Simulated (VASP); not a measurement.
OSZICAR of a VASP run on MoSi2 (atoms displaced from the space group 139 structure):

### OSZICAR
```
       N       E                     dE             d eps       ncg     rms          rms(c)
DAV:   1     0.629539050208E+02    0.62954E+02   -0.86808E+03  7478   0.913E+02
DAV:   2    -0.226811565683E+02   -0.85635E+02   -0.84365E+02  8443   0.246E+02
DAV:   3    -0.239926549988E+02   -0.13115E+01   -0.12974E+01  8513   0.280E+01
DAV:   4    -0.239989905721E+02   -0.63356E-02   -0.63343E-02  8156   0.208E+00
DAV:   5    -0.239990337130E+02   -0.43141E-04   -0.43139E-04  8485   0.155E-01    0.213E+01
DAV:   6    -0.232717645175E+02    0.72727E+00   -0.69749E+00  7736   0.181E+01    0.491E+00
DAV:   7    -0.231472881490E+02    0.12448E+00   -0.10473E+00  7471   0.652E+00    0.450E+00
DAV:   8    -0.231130231372E+02    0.34265E-01   -0.11560E-01  8044   0.275E+00    0.472E-01
DAV:   9    -0.231122938029E+02    0.72933E-03   -0.24332E-03  8226   0.414E-01    0.240E-01
DAV:  10    -0.231122238887E+02    0.69914E-04   -0.65468E-04  7939   0.228E-01    0.570E-02
DAV:  11    -0.231122163531E+02    0.75356E-05   -0.13663E-04  8016   0.936E-02    0.294E-02
DAV:  12    -0.231122152821E+02    0.10709E-05   -0.17482E-05  7687   0.296E-02    0.611E-03
DAV:  13    -0.231122147012E+02    0.58089E-06   -0.80390E-07  3882   0.867E-03
   1 F= -.23112215E+02 E0= -.23111944E+02  d E =-.542054E-03
```

Q: Which electronic solver shows in the log?

A: It is blocked Davidson (ALGO = Normal, or the opening steps of other solvers). The INCAR had ALGO = Normal.

Q: Can the final energy be trusted as converged?

A: The calculation finished and met its thresholds. It stopped with EDIFF = 1E-6, NELM = 100 (PBE GGA, plane waves, VASP's PBE PAW potentials (set 64)).

The structure is a typed MoSi2 crystal. The cell was not relaxed at this level, atoms are displaced from their ideal sites. The k-mesh is coarse (spacing up to 0.31 per Å, 2π included), so the numbers may not be converged in it.
